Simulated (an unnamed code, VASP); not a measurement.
# AlP: VASP beside the unnamed code, part 2 of 2

Aim: how closely do two programs agree when they are given the same cell, functional and k mesh? The cell is taken from a series of runs on this material, whose earlier steps may have relaxed, scaled, displaced or heated it; both programs get it as it stands.

VASP 6.6.1 and the unnamed code.

So far. Step 2 (VASP: single point, HSE06): The run ends at a pressure of 0.08 GPa.

## (3) the unnamed code: single point, HSE06

Level of this step: the unnamed code beside VASP: Kohn-Sham DFT, plane waves, HSE06 (unnamed code).

The unnamed code runs on its PAW soft_1 files.

The same cell, functional, mesh and smearing now go to the unnamed code.

File input.yaml:

```yaml
crystal:
  lattice:
    - [3.868015, 0.0, 0.0]
    - [0.0, 3.868015, 0.0]
    - [0.0, 0.0, 5.4693918312]
  atoms:
    - { symbol: P, position: [0.5, 0.0, 0.75] }
    - { symbol: P, position: [0.0, 0.5, 0.25] }
    - { symbol: Al, position: [0.0, 0.0, 0.0] }
    - { symbol: Al, position: [0.5, 0.5, 0.5] }
kpoints:
  mp_grid: { grid: [5, 5, 4] }
scf:
  occupations: { method: fermi_dirac, width: 0.02 }
hamiltonian:
  xc: hse06
  pseudopotentials: { kind: paw, paw: { folder: soft_1 } }
basis:
  ecutwfc: 600
output:
  forces: true
  stress: true
```

Started as:

```bash
$ dft run input.yaml --threads 4 --pin off --max-ram 18432MiB --backend cpu --events-out ev --progress --plain --runs-dir out
```

Numbers of over 12 decimals in the logs are rounded to 6 here.

What it wrote:

```text
Warning: output.stress: scf.convergence.dr2_threshold = 1e-7 eV (the SCF's general default) is looser than the 4e-10 eV advised for a printed stress (1e-10 eV for each atom of the cell: 4). What an SCF threshold leaves in a stress goes as its square root, and in the free energy as the threshold itself, and one threshold admits the most on a small cell: [figures from the program's tests cut] Set scf.convergence.dr2_threshold to 4e-10 eV or tighter. The threshold is an SCF's pass mark: one that does not reach it within its budget of iterations ends unconverged, or closes short of it on a stop that the run arms, and scf.convergence.dr2_threshold's page says what that costs each kind of run
Warning: output.stress: scf.exx.energy_threshold = 1e-6 eV is looser than the 4e-8 eV advised for a stress under a hybrid functional (1e-8 eV for each atom of the cell: 4). Every SCF of the exchange loop can meet its threshold on dr2 while the loop round them stops early: no threshold on dr2 bounds what that leaves in the stress. Set scf.exx.energy_threshold to 4e-8 eV or tighter. The threshold is the loop's pass mark: a loop that does not reach it within its budget of cycles ends unconverged, and scf.exx.energy_threshold's page has the law
Engine: dft, aarch64-unknown-linux-gnu
Pseudopotentials: kind: paw
Pseudopotential: P, paw, valence charge 5, recommended cutoff 420 eV (normal), soft_1/P.paw
Pseudopotential: Al, paw, valence charge 3, recommended cutoff 420 eV (normal), soft_1/Al.paw
Functional definition: HSE06
  parameter a = 0.25
  parameter omega = 0.11/bohr
  exchange = pbe_x - a*pbe_x_sr(omega) + a*exact_x_sr(omega)
  correlation = pbe_c
Crystal: 4 atoms, lattice volume = 81.831 Å³
Basis set: ecut = 600 eV, 2725 PW (Γ), exchange–correlation on 64×64×90 points (8 copies of the dense FFT grid, shifted against one another)
Bands: 12, of which v1, the nominal top of the filled ones, is band 8 counted from 1 (7 counted from 0)
Symmetry: 16 space group operations
Space group: I-4m2 (ITA 119), of the structure as read, at distance tolerance 4.3e-5 Å
k-points: 18 of 100 (time reversal used)
Non-local potential: P, projectors of the file, l = 0: 2, l = 1: 2, l = 2: 1
Non-local potential: Al, projectors of the file, l = 0: 2, l = 1: 2, l = 2: 1
PAW form: soft (Blöchl's): semilocal exchange-correlation on the pseudo side does not see the compensation charge
PAW frozen core: P, regenerated for the run's functional, and the local potential with it (the file was generated under x = pbe(κ = 0.804, μ = 0.219515), c = pbe(β = 0.066725))
PAW frozen core: Al, regenerated for the run's functional, and the local potential with it (the file was generated under x = pbe(κ = 0.804, μ = 0.219515), c = pbe(β = 0.066725))
PAW one-centre angular grid: P, 110 points (default); XC on 64 Gauss nodes
PAW one-centre angular grid: Al, 110 points (default); XC on 64 Gauss nodes
Initial density: superposition of atomic densities (chi_scale 0.1, normalization cell, long waves kept (reshape's long-wave potential 0.00 eV rms))
Initial wavefunctions: pseudopotential atomic-orbital guess
Functional: x = pbe(κ = 0.804, μ = 0.219515), c = pbe(β = 0.066725), warm-up for x = pbe(κ = 0.804, μ = 0.219515) + 0.25 (exact − pbe) at short range (hse, ω = 0.207870 Å⁻¹), c = pbe(β = 0.066725); HSE06 as pw.x's `hse` composes it (authors' and Libxc's form: `xc: wpbeh`)
SCF iter   1: F=—  HF=-2589.376936 eV  |F-HF|=—  |Δ(HF+E_count)|=         —  Δρ=4.44e-2  dr2=2.10e0  ethr=1.00e-1  ⟨swp⟩=4.9  Hψ=822  notcnv=0
preconditioner: auto → none  [insulator: Δε(μ)=2.147 eV  Ē_g=8.831 eV  σ=0.020 eV  W_gap=1.00  n_scr=14 (ndim 8)  ℏωp=16.4 eV  f_vac=0.000  D(μ)=0.00/eV (n_scr^D=0)]
iter 2 solved again at ethr=1.24e-3 eV; its pass at ethr=1.32e-2 eV (dr2=1.98e-1 eV) is discarded
SCF iter   2: F=—  HF=-2588.880931 eV  |F-HF|=—  |Δ(HF+E_count)|=   4.96e-1  Δρ=1.88e-2  dr2=2.02e-1  ethr=1.24e-3  ⟨swp⟩=4.1  Hψ=1051  notcnv=0  defer=9
SCF iter   3: F=—  HF=-2588.853022 eV  |F-HF|=—  |Δ(HF+E_count)|=   2.79e-2  Δρ=6.18e-3  dr2=2.28e-2  ethr=1.24e-3  ⟨swp⟩=2.3  Hψ=439  notcnv=0  defer=6
SCF iter   4: F=—  HF=-2588.851831 eV  |F-HF|=—  |Δ(HF+E_count)|=   1.19e-3  Δρ=5.07e-4  dr2=2.69e-4  ethr=1.42e-4  ⟨swp⟩=3.5  Hψ=482  notcnv=0  defer=18
SCF iter   5: F=-2588.851989 eV  HF=-2588.851991 eV  |F-HF|=2.45e-6  |Δ(HF+E_count)|=   1.61e-4  Δρ=1.13e-4  dr2=7.84e-6  ethr=1.68e-6  ⟨swp⟩=4.7  Hψ=745  notcnv=0  defer=9
SCF 1 stopped early in 5 iterations: F = -2588.851989 eV  dr2 = 7.84e-6
  greatest PAW one-centre occupation: 0.772 electrons in one spin orbital (limit 2), on the P atom at site 1 (counted from 0), in its partial waves of l = 0
Initial density: handed on by an earlier stage of this run
Initial wavefunctions: those handed on with the density
Functional: x = pbe(κ = 0.804, μ = 0.219515) + 0.25 (exact − pbe) at short range (hse, ω = 0.207870 Å⁻¹), c = pbe(β = 0.066725); HSE06 as pw.x's `hse` composes it (authors' and Libxc's form: `xc: wpbeh`)
Exchange kernel: α = 0.2500, screened, ω = 0.2079 Å⁻¹, Wigner–Seitz truncation, v(0) = 1045.2272 eV·Å³, q-mesh 5×5×4, nearest image of the exchange supercell L = 19.34 Å, pair-density grid 24×24×30, without the augmentation charges, whose exchange is taken in its separable form by FFT convolution over the k-point mesh (sized by the pseudopotential files, 32×32×45 at the most), smooth part of the exact exchange by density-matrix convolution
Frozen-core exchange: fock
SCF iter   1: F=—  HF=-2590.888053 eV  |F-HF|=—  |Δ(HF+E_count)|=         —  Δρ=2.50e-3  dr2=4.52e-3  ethr=4.90e-7  ⟨swp⟩=9.2  Hψ=1382  notcnv=0
preconditioner: auto → none  [insulator: Δε(μ)=2.240 eV  Ē_g=9.827 eV  σ=0.020 eV  W_gap=1.00  n_scr=14 (ndim 8)  ℏωp=16.4 eV  f_vac=0.000  D(μ)=0.00/eV (n_scr^D=0)]
SCF iter   2: F=—  HF=-2590.885851 eV  |F-HF|=—  |Δ(HF+E_count)|=   2.20e-3  Δρ=8.17e-4  dr2=1.05e-3  ethr=4.90e-7  ⟨swp⟩=4.9  Hψ=804  notcnv=0
SCF iter   3: F=—  HF=-2590.890434 eV  |F-HF|=—  |Δ(HF+E_count)|=   4.58e-3  Δρ=4.30e-4  dr2=1.21e-4  ethr=4.90e-7  ⟨swp⟩=5.1  Hψ=834  notcnv=0  defer=1
SCF iter   4: F=—  HF=-2590.890382 eV  |F-HF|=—  |Δ(HF+E_count)|=   5.27e-5  Δρ=1.13e-4  dr2=2.94e-5  ethr=4.90e-7  ⟨swp⟩=2.0  Hψ=362  notcnv=0
SCF iter   5: F=—  HF=-2590.890510 eV  |F-HF|=—  |Δ(HF+E_count)|=   1.29e-4  Δρ=9.49e-5  dr2=1.23e-5  ethr=8.09e-8  ⟨swp⟩=4.0  Hψ=596  notcnv=0
SCF iter   6: F=-2590.890505 eV  HF=-2590.890506 eV  |F-HF|=2.16e-7  |Δ(HF+E_count)|=   4.54e-6  Δρ=1.16e-5  dr2=7.53e-7  ethr=7.35e-8  ⟨swp⟩=3.0  Hψ=423  notcnv=0
SCF 2 stopped early in 6 iterations: F = -2590.890505 eV  dr2 = 7.53e-7
  greatest PAW one-centre occupation: 0.767 electrons in one spin orbital (limit 2), on the P atom at site 1 (counted from 0), in its partial waves of l = 0
hybrid outer 1: dexx = +5.723e-3 eV, tail = 2.07e-6 eV
Exchange kernel: α = 0.2500, screened, ω = 0.2079 Å⁻¹, Wigner–Seitz truncation, v(0) = 1045.2272 eV·Å³, q-mesh 5×5×4, nearest image of the exchange supercell L = 19.34 Å, pair-density grid 24×24×30, without the augmentation charges, whose exchange is taken in its separable form by FFT convolution over the k-point mesh (sized by the pseudopotential files, 32×32×45 at the most), smooth part of the exact exchange by density-matrix convolution
Frozen-core exchange: fock
SCF iter   1: F=—  HF=-2590.890472 eV  |F-HF|=—  |Δ(HF+E_count)|=         —  Δρ=7.51e-6  dr2=3.52e-8  ethr=6.48e-8  ⟨swp⟩=6.5  Hψ=679  notcnv=0
preconditioner: auto → none  [insulator: Δε(μ)=2.275 eV  Ē_g=9.838 eV  σ=0.020 eV  W_gap=1.00  n_scr=14 (ndim 8)  ℏωp=16.4 eV  f_vac=0.000  D(μ)=0.00/eV (n_scr^D=0)]
SCF iter   2: F=-2590.890472 eV  HF=-2590.890472 eV  |F-HF|=6.57e-10  |Δ(HF+E_count)|=   2.49e-8  Δρ=2.22e-6  dr2=5.88e-9  ethr=1.95e-10  ⟨swp⟩=4.7  Hψ=577  notcnv=0
SCF 3 converged in 2 iterations: F = -2590.890472 eV  dr2 = 5.88e-9
  Residual-converged pass: ⟨swp⟩=3.6  Hψ=511  notcnv=0  max |occ|·‖R‖ = 2.4e-6 eV (tolerance 2.4e-6 eV)  dr2=5.91e-9  dr2_onsite=8.50e-11  max |Δocc| = 0.0e0
hybrid outer 2: dexx = +3.837e-8 eV, tail = 1.20e-8 eV, Δε = 2.35e-4 eV (about 2.14e-5 eV left of the loop's levels)
hybrid SCF converged: 2 outer / 8 inner (+5 warm-up), last move |dexx| = 3.84e-8 eV, tail = 1.20e-8 eV
Stability not checked: this state was not tested for a lower state beside it, because the functional holds exact exchange (a hybrid, or Hartree-Fock), whose exchange loop this test does not read (fock_operator; see scf.lower_state_search)
Free energy (F): -2590.890472 eV
Frozen-core exchange: fock
Harris-Foulkes:  -2590.890472 eV  (|F-HF|=6.57e-10)
Internal energy: -2590.890472 eV  (E = F + TS)
E sigma→0 (E₀):  -2590.890472 eV
Fermi energy:    5.658690 eV
--- Per-component energies (eV) ---
  E_band       = -5.862360
  E_kinetic    = 184.799296
  E_local      = -156.680718  (includes V_loc(G=0)·N_el)
  E_nonlocal   = 83.251157
  E_hartree    = 50.563993
  E_xc         = -180.674044
  E_vxc        = -148.084355  (∫ρ·V_xc dr)
  E_exx        = -23.722745  (= α·E_x^exact, valence–valence)
  E_paw        = -2074.483645  (= ΣΔE_a)
  E_vpaw       = -22.830364  (= ΣTr[D̂ρ^β])
  E_aug_tail   = 0.000002  (compensation charges beyond the density's cutoff)
  E_ewald      = -473.702766
  E_core_change = -0.241000  (= ΣΔE_core)
  E_smearing   = -0.000000  (= −TS)
  E_closure    = -0.000000  (closes the sum)
  Σ components = -2590.890472   (vs F -2590.890472, Δ=0.00e0)
--- Forces (eV/Å), atoms counted from 1 ---
  atom   1  P      0.00000000    -0.00000000     0.00000000
  atom   2  P      0.00000000    -0.00000000     0.00000000
  atom   3  Al    -0.00000000    -0.00000000    -0.00000000
  atom   4  Al    -0.00000000     0.00000000     0.00000000
  max |Σ_I F_I| component: 5.55e-17 eV/Å
--- Stress (GPa, compression-positive) ---
        0.357286       0.000000      -0.000000
        0.000000       0.357286      -0.000000
        0.000000       0.000000       0.136518
  P = ⅓ Tr σ = 0.2837 GPa (2.837 kbar)
--- Band table (eV; the first three rows and the last of 18) ---
  k-point 0: bands = ["-8.2059", "-5.6322", "-1.3089", "2.2064", "2.2064", "4.5065", "4.5065", "4.5117", "6.7868", "7.7547"]
  k-point 1: bands = ["-7.9530", "-6.2372", "-0.4221", "2.4439", "2.4439", "3.3490", "4.0039", "4.0039", "7.1931", "8.1736"]
  k-point 2: bands = ["-7.2347", "-7.2347", "1.3892", "1.3892", "3.1113", "3.1113", "3.1113", "3.1113", "8.1746", "8.1746"]
  k-point 17: bands = ["-5.7700", "-5.7700", "-0.8044", "-0.8044", "0.8750", "0.8750", "2.2665", "2.2665", "9.3265", "9.3265"]
  guard bands above this table: 2 of the run's 12 bands. The solve was not asked for them (output.publish_guard_bands: true or output.eigenvalues: true publishes all)
```

Together with a second run for the bands (not shown), it took 8.4 min on 4 threads of Arm Neoverse V1, shared host.

The run ends at a pressure of 0.28 GPa.

## (4) Differences

Known differences besides the potentials themselves: exact exchange at q = 0 is treated differently, which shows on coarse meshes; VASP keeps PBE cores, the unnamed code makes them for the functional; the cutoff is 600 eV in the unnamed code and 400 eV in VASP; VASP takes a coarser grid for exact exchange (PRECFOCK = Fast). Total energies have different zeros and are not compared.

Compared:

```tsv
quantity	unnamed code	VASP	difference
pressure (GPa)	0.28	0.08	+0.20
gap on the k mesh (eV)	2.275	2.276	-0.001
```

A gap on the mesh is an upper bound, since the band edges may lie between its points.

## (5) Outcome

```
difference in gap on the k mesh (single point, HSE06) : -0.0012 eV
```

**Reading.** The difference in gap on the k mesh is -0.0012 eV (single point, HSE06), within the 0.08 eV picked in this series as the mark of a large difference. How closely two codes agree says nothing of how well the functional describes the real material.

[Lines on the potential files, build, host, timing and source positions are cut from VASP's logs without a mark.]

[Logs are printed without paths, hosts, clocks, repeated set-up lines and the standing remarks that a program may print on its own settings, such as how far it seeks lower states.]

[Hosts, paths, dates, database ids (printed as entryN), source tags and the programs' standing remarks are cut or masked in the printed files.]

[VASP runs that did not converge can be left out without a line of their own.]
